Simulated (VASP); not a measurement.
A convergence study with VASP on Ni2H (space group P3m1): one setting is varied, all else stays as given below, so the limit is that of these other settings.

```yaml
crystal:
  lattice:
    - [2.47104, 0.00000, 0.00000]
    - [-1.23552, 2.13998, 0.00000]
    - [0.00000, 0.00000, 4.10966]
  atoms:
    - { symbol: Ni, position: [0.00000, 0.00000, 0.28870] }
    - { symbol: Ni, position: [0.33333, 0.66667, 0.77057] }
    - { symbol: H, position: [0.66667, 0.33333, 0.02474] }
```

Calculation: PBEsol GGA, VASP's PBE PAW potentials (set 64) (plane waves; VASP 6.6.1). The tightest run used: 550 eV cut-off, 24×24×12 Γ-centred mesh, first-order Methfessel-Paxton smearing of 0.10 eV, potentials Ni H.

Q: The settings run are 1×1×1 mesh; 2×2×1 mesh; 3×3×2 mesh; 4×4×2 mesh; 5×5×2 mesh; 6×6×3 mesh; 7×7×4 mesh; 8×8×4 mesh; 9×9×4 mesh; 10×10×5 mesh; 11×11×6 mesh; 13×13×6 mesh; 14×14×7 mesh; 15×15×8 mesh; 16×16×8 mesh; 17×17×8 mesh; 18×18×9 mesh; 19×19×10 mesh; 20×20×10 mesh; 21×21×10 mesh; 22×22×11 mesh; 23×23×12 mesh; 24×24×12 mesh. From which on does the stress (every component) stay within 0.1 GPa of the tightest run?

A: From 16×16×8 mesh on: it is off by 0.06 there and by no more than 0.1 in any finer run, while 15×15×8 mesh is off by 0.15.
```tsv
setting	E (eV/atom)	pressure (GPa)	largest force (eV/Å)	moment (μB)	irreducible k-points	difference judged (GPa)
1×1×1 mesh	-8.0522	-15.29	1.882	3.000	1	127.93
2×2×1 mesh	-4.8720	22.78	0.260	0.055	2	22.59
3×3×2 mesh	-5.2071	14.99	0.190	1.444	6	8.10
4×4×2 mesh	-5.2282	12.04	0.089	-0.145	8	8.11
5×5×2 mesh	-5.1717	14.27	0.091	0.865	10	3.77
6×6×3 mesh	-5.2566	10.90	0.050	0.448	17	0.88
7×7×4 mesh	-5.2340	11.49	0.140	-0.059	28	0.28
8×8×4 mesh	-5.2353	11.64	0.087	0.387	35	0.25
9×9×4 mesh	-5.2374	11.44	0.148	0.200	43	0.31
10×10×5 mesh	-5.2366	11.65	0.067	0.454	58	0.29
11×11×6 mesh	-5.2387	11.42	0.101	0.248	84	0.04
13×13×6 mesh	-5.2375	11.52	0.094	0.338	112	0.19
14×14×7 mesh	-5.2383	11.35	0.089	0.141	144	0.15
15×15×8 mesh	-5.2374	11.50	0.094	0.322	192	0.15
16×16×8 mesh	-5.2380	11.43	0.094	0.258	213	0.06
17×17×8 mesh	-5.2378	11.40	0.101	0.207	237	0.07
18×18×9 mesh	-5.2376	11.46	0.088	0.284	293	0.05
19×19×10 mesh	-5.2378	11.40	0.096	0.210	360	0.05
20×20×10 mesh	-5.2376	11.46	0.094	0.276	396	0.04
21×21×10 mesh	-5.2378	11.43	0.094	0.245	436	0.02
22×22×11 mesh	-5.2376	11.44	0.092	0.251	512	0.02
23×23×12 mesh	-5.2376	11.44	0.093	0.259	612	0.02
24×24×12 mesh	-5.2376	11.44	0.093	0.248	667	0.00
```

Left out are rungs that failed or repeat a setting and relaxations that didn't move; long series are thinned to 24 rows.

The structure comes from a computed database's Ni2H entry (P3m1); how it stands against other phases isn't given here. The cell was not relaxed at this level, forces remain on its atoms. The spin order is the one that the start imposed; others were not tried in this run.
